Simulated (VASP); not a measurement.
Data:

```xyz
3
Lattice="-1.6154 1.6342 3.9651 1.6154 -1.6342 3.9651 1.6154 1.6342 -3.9651" Properties=species:S:1:pos:R:3 pbc="T T T"
Si     0.0000     0.0000     5.2735
Si     0.0000     0.0000     2.6566
W      0.0536     0.0000     0.0000
```

Level of theory: PBE GGA, VASP's PBE PAW potentials (set 64) (plane waves; VASP 6.6.1). Settings: 400 eV cut-off, 12×12×12 Γ-centred mesh, first-order Methfessel-Paxton smearing of 0.10 eV, potentials Si W_sv.

Problem. Give the force on each atom (eV/Å).

Solution. 
```csv
atom,Fx,Fy,Fz
Si1,0.249,0.000,0.051
Si2,0.249,0.000,-0.051
W3,-0.499,0.000,0.000
```

Problem. Give the stress tensor in GPa (positive for a compressed cell).

Solution. 
```
-2.08   0.00   0.00
 0.00  -5.31   0.00
 0.00   0.00  -4.82
```
The pressure is its mean diagonal, -4.07 GPa.

The compound is WSi2 in the MoSi2 type structure. The cell was not relaxed at this level.
